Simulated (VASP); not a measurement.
# ErO6N3 in VASP: single point with PBE

Aim: the single point of ErO6N3 with PBE.

Everything below comes from runs of VASP 6.6.1. Logs are shortened: lines on timing, memory, paths and dates and some standing lists are left out, and cuts for length are marked.

## Step 1: The cell of the first run

The cell holds a molecule in a box, 10 atoms: a = 13.170 Å, b = 13.820 Å, c = 11.080 Å, α = 90.00°, β = 90.00°, γ = 90.00°.

## Step 2: Single point, PBE, collinear spin, ferromagnetic start

File INCAR:

```
SYSTEM = ErN3O6
PREC     = Accurate       ! precision mode
ENCUT    = 520            ! plane-wave cutoff, eV
EDIFF    = 1E-7           ! SCF threshold, eV
ISMEAR   = 0              ! smearing method
SIGMA    = 0.01           ! smearing width, eV
LREAL    = .False.        ! projectors in reciprocal space
LASPH    = .True.         ! aspherical terms in the spheres
NELM     = 150            ! most SCF steps
ALGO     = Normal         ! electronic algorithm
ISIF     = 2              ! what is computed and relaxed
LWAVE    = .False.        ! write WAVECAR
LCHARG   = .True.         ! write CHGCAR
ISPIN    = 2              ! spin polarisation
MAGMOM   = 3 0 0 0 0 0 0 0 0 0 ! initial moments
LORBIT   = 11             ! projections on sites
LMAXMIX  = 6              ! l up to which the mixer works
GGA      = PE             ! functional
LELF     = .True.         ! ELF
LVHAR    = .True.       
NBANDS   = 52             ! bands
```

File KPOINTS:

```
Automatic mesh
0
Gamma
  1 1 1
  0 0 0
```

File POSCAR:

```
ErN3O6
1.0
   13.1700000000      0.0000000000      0.0000000000
    0.0000000000     13.8200000000      0.0000000000
    0.0000000000      0.0000000000     11.0800000000
Er O N
1 6 3
Direct
    0.4472923300      0.4999269200      0.4999485600
    0.6049210300      0.5100940700      0.5937608300
    0.6049210300      0.4897597700      0.4061371800
    0.3592384200      0.6249334300      0.5937608300
    0.3777175400      0.6351013000      0.4061371800
    0.3777175400      0.3647539800      0.5937608300
    0.3592376600      0.3749211300      0.4061371800
    0.6585049400      0.4999269200      0.4999485600
    0.3416864100      0.6742395100      0.4999485600
    0.3416856500      0.3256150500      0.4999485600
```

Potentials or basis: VASP PAW PBE potentials, release 64 (Er, O, N).

On the command line:

```bash
> cat potpaw_PBE.64/Er/POTCAR potpaw_PBE.64/O/POTCAR potpaw_PBE.64/N/POTCAR > POTCAR
> mpirun -np 1 vasp_gam > vasp.out
```

OUTCAR:

```text
SYSTEM = ErN3O6
   PREC = Accurate
   ENCUT = 520
   EDIFF = 1E-7
   ISMEAR = 0
   LREAL = .False.
   LASPH = .True.
   NELM = 150
   ISIF = 2
   ISPIN = 2
   LORBIT = 11
   GGA = PE

 ion  position               nearest neighbor table
   1  0.447  0.500  0.500-   6 2.33   7 2.33   3 2.33   2 2.33   4 2.33   5 2.33  10 2.78   8 2.78
                             9 2.78
   2  0.605  0.510  0.594-   8 1.26   1 2.33
   3  0.605  0.490  0.406-   8 1.26   1 2.33
   4  0.359  0.625  0.594-   9 1.26   1 2.33
   5  0.378  0.635  0.406-   9 1.26   1 2.33
   6  0.378  0.365  0.594-  10 1.26   1 2.33
   7  0.359  0.375  0.406-  10 1.26   1 2.33
   8  0.659  0.500  0.500-   3 1.26   2 1.26   1 2.78
   9  0.342  0.674  0.500-   5 1.26   4 1.26   1 2.78
  10  0.342  0.326  0.500-   7 1.26   6 1.26   1 2.78

  LATTYP: Found a simple orthorhombic cell.
 ALAT       =    11.0800000000
 B/A-ratio  =     1.1886281588
 C/A-ratio  =     1.2472924188

  Lattice vectors:

 A1 = (   0.0000000000,   0.0000000000,  11.0800000000)
 A2 = (  13.1700000000,   0.0000000000,   0.0000000000)
 A3 = (   0.0000000000,  13.8200000000,   0.0000000000)

Analysis of symmetry for initial positions (statically):
=====================================================================
 Subroutine PRICEL returns:
 Original cell was already a primitive cell.

 Routine SETGRP: Setting up the symmetry group for a
 simple orthorhombic supercell.

 Subroutine GETGRP returns: Found  2 space group operations
 (whereof  1 operations were pure point group operations)
 out of a pool of  8 trial point group operations.

The static configuration has the point symmetry C_1 .
 The point group associated with its full space group is C_2 .

Analysis of symmetry for dynamics (positions and initial velocities):
=====================================================================
 Subroutine PRICEL returns:
 Original cell was already a primitive cell.

 Routine SETGRP: Setting up the symmetry group for a
 simple orthorhombic supercell.

 Subroutine GETGRP returns: Found  2 space group operations
 (whereof  1 operations were pure point group operations)
 out of a pool of  8 trial point group operations.

The dynamic configuration has the point symmetry C_1 .
 The point group associated with its full space group is C_2 .

Analysis of structural, dynamic, and magnetic symmetry:
=====================================================================
 Subroutine PRICEL returns:
 Original cell was already a primitive cell.

 Routine SETGRP: Setting up the symmetry group for a
 simple orthorhombic supercell.

 Subroutine GETGRP returns: Found  2 space group operations
 (whereof  1 operations were pure point group operations)
 out of a pool of  8 trial point group operations.

The overall configuration has the point symmetry C_1 .
 The point group associated with its full space group is C_2 .

 Subroutine INISYM returns: Found  2 space group operations
 (whereof  1 operations are pure point group operations),
 and found     1 'primitive' translations

----------------------------------------------------------------------------------------

                                     Primitive cell

  volume of cell :    2016.6642

  direct lattice vectors                    reciprocal lattice vectors
    13.170000000  0.000000000  0.000000000     0.075930144  0.000000000  0.000000000
     0.000000000 13.820000000  0.000000000     0.000000000  0.072358900  0.000000000
     0.000000000  0.000000000 11.080000000     0.000000000  0.000000000  0.090252708

  length of vectors
    13.170000000 13.820000000 11.080000000     0.075930144  0.072358900  0.090252708

  position of ions in fractional coordinates (direct lattice)
     0.447292330  0.499926920  0.499948560
     0.604921030  0.510094070  0.593760830
     0.604921030  0.489759770  0.406137180
     0.359238420  0.624933430  0.593760830
     0.377717540  0.635101300  0.406137180
     0.377717540  0.364753980  0.593760830
     0.359237660  0.374921130  0.406137180
     0.658504940  0.499926920  0.499948560
     0.341686410  0.674239510  0.499948560
     0.341685650  0.325615050  0.499948560

  ion indices of the primitive-cell ions
   primitive index   ion index
                 1           1
                 2           2
                 3           3
                 4           4
                 5           5
                 6           6
                 7           7
                 8           8
                 9           9
                10          10

----------------------------------------------------------------------------------------

 KPOINTS: Automatic mesh

Automatic generation of k-mesh.
 Grid dimensions read from file:
 generate k-points for:    1    1    1

 Generating k-lattice:

  Cartesian coordinates                     Fractional coordinates (reciprocal lattice)
     0.075930144  0.000000000  0.000000000     1.000000000  0.000000000  0.000000000
     0.000000000  0.072358900  0.000000000     0.000000000  1.000000000  0.000000000
     0.000000000  0.000000000  0.090252708     0.000000000  0.000000000  1.000000000

  Length of vectors
     0.075930144  0.072358900  0.090252708

  Shift w.r.t. Gamma in fractional coordinates (k-lattice)
     0.000000000  0.000000000  0.000000000

 Subroutine IBZKPT returns following result:
 ===========================================

 Found      1 irreducible k-points:

 Following reciprocal coordinates:
            Coordinates               Weight
  0.000000  0.000000  0.000000      1.000000
   k-points           NKPTS =      1   k-points in BZ     NKDIM =      1   number of bands    NBANDS=     52
   number of dos      NEDOS =    301   number of ions     NIONS =     10
   total plane-waves  NPLWV = 889056
   dimension x,y,z NGX =    98 NGY =  108 NGZ =   84
   dimension x,y,z NGXF=   196 NGYF=  216 NGZF=  168
   ions per type =               1   6   3
   NGX,Y,Z   is equivalent  to a cutoff of  12.37, 12.99, 12.60 a.u.
   NGXF,Y,Z  is equivalent  to a cutoff of  24.74, 25.98, 25.21 a.u.
 SYSTEM =  ErN3O6
   PREC   = accura    normal or accurate (medium, high low for compatibility)
   ISTART =      0    job   : 0-new  1-cont  2-samecut
   ICHARG =      2    charge: 1-file 2-atom 10-const
   ISPIN  =      2    spin polarized calculation?
   LNONCOLLINEAR =      F non collinear calculations
   LSORBIT =      F    spin-orbit coupling
   LASPH  =      T    aspherical Exc in radial PAW
   ENCUT  =  520.0 eV  38.22 Ry    6.18 a.u.  24.49 25.70 20.60*2*pi/ulx,y,z
   NELM   =    150;   NELMIN=  2; NELMDL= -5     # of ELM steps
   EDIFF  = 0.1E-06   stopping-criterion for ELM
   LREAL  =      F    real-space projection
   EDIFFG = 0.1E-05   stopping-criterion for IOM
   NSW    =      0    number of steps for IOM
   IBRION =     -1    ionic relax: 0-MD 1-quasi-New 2-CG
   NFREE  =      0    steps in history (QN), initial steepest desc. (CG)
   ISIF   =      2    stress and relaxation
   ISYM   =      2    0-nonsym 1-usesym 2-fastsym
   POTIM  = 0.5000    time-step for ionic-motion
   TEBEG  =    0.0;   TEEND  =   0.0 temperature during run
   PSTRESS=    0.0 pullay stress
   NELECT =      73.0000    total number of electrons
   NUPDOWN=      -1.0000    fix difference up-down
   EMIN   =  10.00;   EMAX   =-10.00  energy-range for DOS
   EFERMI =   0.00;   METHOD = LEGACY
   ISMEAR =     0;   SIGMA  =   0.01  broadening in eV -4-tet -1-fermi 0-gaus
   EFERMI_NEDOS =   21; number of points for ismear=-14 and -15
   IALGO  =     38    algorithm
   IMIX   =      4    mixing-type and parameters
     AMIX     =   0.40;   BMIX     =  1.00
     AMIX_MAG =   1.60;   BMIX_MAG =  1.00
  volume/ion in A,a.u.               =     201.67      1360.91
  Fermi-wavevector in a.u.,A,eV,Ry     =   0.541549  1.023380  3.990256  0.293276
  Thomas-Fermi vector in A             =   1.569180
   LORBIT       =     11    0 simple, 1 ext, 2 COOP (PROOUT), +10 PAW based schemes
   GGA     = PE    functional components
   LHFCALC =     F    Hartree Fock is set to
   AEXX    =    0.0000 exact exchange contribution
   IVDW    =     0    specifies the selected vdW correction
   LEPSILON=     F    determine dielectric tensor
   LRPA    =     F    only Hartree local field effects (RPA)
 spin polarized calculation
 Gauss-broadening in eV      SIGMA  =   0.01
  energy-cutoff  :      520.00
  volume of cell :     2016.66
 maximum number of plane-waves:     27152
 NGX is ok and might be reduce to    98
   NGX = 49   NGY = 51   NGZ = 41

 number of electron      73.0000007 magnetization       2.9999723

 Free energy of the ion-electron system (eV)
  ---------------------------------------------------
  ext. energy  EPLUGINS =         0.00000000
  ---------------------------------------------------
  free energy    TOTEN  =       -66.97492708 eV

  energy without entropy =      -66.97492708  energy(sigma->0) =      -66.97492708

 E-fermi :  -6.5592     XC(G=0):  -1.0801

 val. band max:       -6.6156181358   @ k =   0.0000   0.0000   0.0000
 cond. band min:      -6.2955146531   @ k =   0.0000   0.0000   0.0000
 fundamental gap:      0.3201034827
 Fermi energy:        -6.5592348356

 spin component 1

 k-point     1 :       0.0000    0.0000    0.0000
  band No.  band energies     occupation
      1     -55.8149      1.00000
      2     -31.4091      1.00000
      3     -31.3537      1.00000
      4     -30.9438      1.00000
      5     -29.7651      1.00000
      6     -29.2788      1.00000
[... 40 lines left out ...]
     47       0.1886      0.00000
     48       0.3824      0.00000
 Fermi energy:        -6.5592348356

 spin component 2

 k-point     1 :       0.0000    0.0000    0.0000
  band No.  band energies     occupation
      1     -54.5656      1.00000
      2     -31.2573      1.00000
      3     -31.2073      1.00000
      4     -30.9143      1.00000
      5     -28.9621      1.00000
      6     -28.5181      1.00000
[... 40 lines left out ...]
     47       0.3653      0.00000
     48       0.4069      0.00000
 [bands above 48 left out]

------------------------ aborting loop because EDIFF is reached ----------------------------------------

  FORCE on cell =-STRESS in cart. coord.  units (eV):
  Direction    XX          YY          ZZ          XY          YZ          ZX
  --------------------------------------------------------------------------------------
  -------------------------------------------------------------------------------------
  Total        1.0471904      0.8536923      7.0608572      0.0000000      0.0918115      0.0000000
  in kB        0.8319604      0.6782321      5.6096328      0.0000000      0.0729414      0.0000000
  external PRESSURE =       2.3732751 kB  Pullay stress =       0.0000000 kB

 VOLUME and BASIS-vectors are now :
 -----------------------------------------------------------------------------
  energy-cutoff  :      520.00
  volume of cell :     2016.66
      direct lattice vectors                 reciprocal lattice vectors
    13.170000000  0.000000000  0.000000000     0.075930144  0.000000000  0.000000000
     0.000000000 13.820000000  0.000000000     0.000000000  0.072358900  0.000000000
     0.000000000  0.000000000 11.080000000     0.000000000  0.000000000  0.090252708

 POSITION                                       TOTAL-FORCE (eV/Angst)
 -----------------------------------------------------------------------------------
      5.89084      6.90899      5.53943        -0.097709      0.000000      0.000000
      7.96681      7.04950      6.57887        -0.480053      0.195210      1.257182
      7.96681      6.76848      4.50000        -0.480053     -0.195210     -1.257182
      4.73117      8.63658      6.57887         0.180438     -0.608057      1.130235
      4.97454      8.77710      4.50000         0.417221     -0.457171     -1.124992
      4.97454      5.04090      6.57887         0.417221      0.457171      1.124992
      4.73116      5.18141      4.50000         0.180438      0.608057     -1.130235
      8.67251      6.90899      5.53943         1.025456      0.000000      0.000000
      4.50001      9.31799      5.53943        -0.581479      1.005753      0.006012
      4.50000      4.50000      5.53943        -0.581479     -1.005753     -0.006012
 -----------------------------------------------------------------------------------
    total drift:                                0.000221     -0.052578     -0.038785

  FREE ENERGIE OF THE ION-ELECTRON SYSTEM (eV)
  ---------------------------------------------------
  free  energy   TOTEN  =       -66.9749270834 eV

  energy  without entropy=      -66.9749270834  energy(sigma->0) =      -66.97492708

 total charge

# of ion       s       p       d       f       tot
--------------------------------------------------
    1        2.082   5.802   0.423  11.166  19.473
    2        1.593   3.491   0.000   0.000   5.084
    3        1.593   3.491   0.000   0.000   5.084
    4        1.594   3.486   0.000   0.000   5.080
    5        1.594   3.487   0.000   0.000   5.081
    6        1.594   3.487   0.000   0.000   5.081
    7        1.594   3.486   0.000   0.000   5.080
    8        1.315   2.393   0.000   0.000   3.707
    9        1.315   2.393   0.000   0.000   3.708
   10        1.315   2.393   0.000   0.000   3.708
--------------------------------------------------
tot         15.590  33.907   0.423  11.166  61.086

 magnetization (x)

# of ion       s       p       d       f       tot
--------------------------------------------------
    1        0.005  -0.022   0.020   2.764   2.766
    2        0.000   0.015   0.000   0.000   0.015
    3        0.000   0.015   0.000   0.000   0.015
    4        0.001   0.031   0.000   0.000   0.032
    5        0.001   0.026   0.000   0.000   0.027
    6        0.001   0.026   0.000   0.000   0.027
    7        0.001   0.031   0.000   0.000   0.032
    8        0.001   0.003   0.000   0.000   0.004
    9        0.001   0.000   0.000   0.000   0.001
   10        0.001   0.000   0.000   0.000   0.001
--------------------------------------------------
tot          0.011   0.126   0.020   2.764   2.920
```

It took 36 min on 1 thread of Intel Xeon Platinum 8488C (Sapphire Rapids), shared host; peak memory 2.2 GiB.

What came out:

```
Free energy                                           : -66.9749 eV
Largest force                                         : 1.360 eV/Å
Gap between the frontier levels                       : 0.32 eV
Net moment                                            : 3.00 μB per cell
Site moments                                          : Er +2.77; O +0.01, +0.03 (each value once); N +0.00 μB
Valence electrons inside the program's atomic spheres : Er 19.47; O 5.08; N 3.71
```

Forces in eV/Å, atoms in the order of the input:
```
Er  -0.098  0.000  0.000
O   -0.480  0.195  1.257
O   -0.480 -0.195 -1.257
O    0.180 -0.608  1.130
O    0.417 -0.457 -1.125
O    0.417  0.457  1.125
O    0.180  0.608 -1.130
N    1.025  0.000  0.000
N   -0.581  1.006  0.006
N   -0.581 -1.006 -0.006
```

Caveat: the magnetic or orbital state may not be the lowest; spin-orbit coupling is left out, which moves the levels of the heavy elements; semilocal functionals describe open f shells poorly, which spoils levels, moments and volumes. The state reached can hang on the start; a lower one may exist.
